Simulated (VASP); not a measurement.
Consider the following.

```
CELL_PARAMETERS angstrom
      0.00000     2.02774     2.02774
      2.02774     0.00000     2.02774
      2.02774     2.02774     0.00000
ATOMIC_POSITIONS crystal
  Li 0.01849 0.98151 0.01849
  F  0.50000 0.50000 0.50000
```

Computed with PBE GGA, VASP's PBE PAW potentials (set 64) (plane waves; VASP 6.6.1). Settings: 600 eV cut-off, 10×10×10 Γ-centred mesh, Gaussian smearing of 0.050 eV, potentials Li_sv F.

### Question
Which forces act on the atoms, in eV/Å?

### Answer

| atom | Fx | Fy | Fz |
|---|---|---|---|
| Li1 | 0.000 | -0.118 | 0.000 |
| F2 | 0.000 | 0.118 | 0.000 |

### Question
Give the stress tensor in GPa (positive for a compressed cell).

### Answer

```
-0.16   0.00   0.00
 0.00   0.63   0.00
 0.00   0.00  -0.16
```
The pressure is its mean diagonal, 0.10 GPa.

The compound is LiF in the rock salt structure. This cell was strained or had an atom moved on purpose.
